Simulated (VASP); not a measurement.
```
ZnP2Si
1.0
   -2.65634     2.65634     5.18090
    2.65634    -2.65634     5.18090
    2.65634     2.65634    -5.18090
Zn Si P
2 2 4
Cartesian
  2.65634   2.65634   5.18090
  0.00000   2.65634   2.59045
  2.65634   2.65634   0.00000
  2.65634   0.00000   2.59045
  1.25705   1.32817   6.47613
  1.32817  -1.25705   3.88568
  1.39929   1.32817   1.29523
  1.32817   3.91339  -1.29523
```

Level of theory: LDA (Ceperley-Alder, Perdew-Zunger), VASP's LDA PAW potentials (set 64) (plane waves; VASP). Run with 400 eV cut-off, 7×7×7 Γ-centred mesh, tetrahedra with Blöchl corrections, potentials Zn Si P, 31 bands.

Problem. Tabulate the total density of states (states/eV per cell) against energy (eV; zero at the valence-band maximum or, without a gap, the Fermi level).

Solution. 
(E (eV), DOS (states/eV)): (-9.94, 0.00); (-9.73, 0.00); (-9.43, 0.00); (-9.22, 0.00); (-8.91, 0.00); (-8.71, 0.00); (-8.50, 0.23); (-8.20, 0.82); (-7.99, 1.74); (-7.68, 4.95); (-7.48, 11.4); (-7.27, 1.75); (-6.97, 35.3); (-6.76, 10.8); (-6.56, 7.22); (-6.25, 2.68); (-6.04, 2.19); (-5.74, 2.18); (-5.53, 2.41); (-5.33, 1.81); (-5.02, 3.85); (-4.81, 2.52); (-4.51, 4.17); (-4.30, 3.30); (-4.10, 4.55); (-3.79, 4.56); (-3.58, 6.62); (-3.28, 3.61); (-3.07, 2.91); (-2.87, 2.32); (-2.56, 5.15); (-2.35, 4.73); (-2.15, 3.94); (-1.84, 3.31); (-1.64, 5.41); (-1.33, 4.02); (-1.12, 4.39); (-0.92, 2.64); (-0.61, 3.93); (-0.41, 1.77); (-0.10, 0.12); (0.11, 0.00); (0.31, 0.00); (0.62, 0.00); (0.82, 0.00); (1.13, 0.01); (1.33, 0.27); (1.54, 1.14); (1.85, 1.70); (2.05, 2.71); (2.26, 4.81); (2.56, 4.76); (2.77, 5.79); (3.08, 4.08); (3.28, 3.60); (3.49, 3.04); (3.79, 3.84); (4.00, 2.52); (4.31, 0.13); (4.51, 0.00)
The 31 bands include only a few empty ones, so the upper part of the conduction-band density of states is incomplete. Its fall to zero at 4.51 eV comes from the missing higher bands and is not a second gap.
Within 2 eV below the valence-band maximum the largest weight inside VASP's projection spheres is P p, then Zn p.

The compound is ZnSiP2 in the chalcopyrite structure. It was relaxed first.
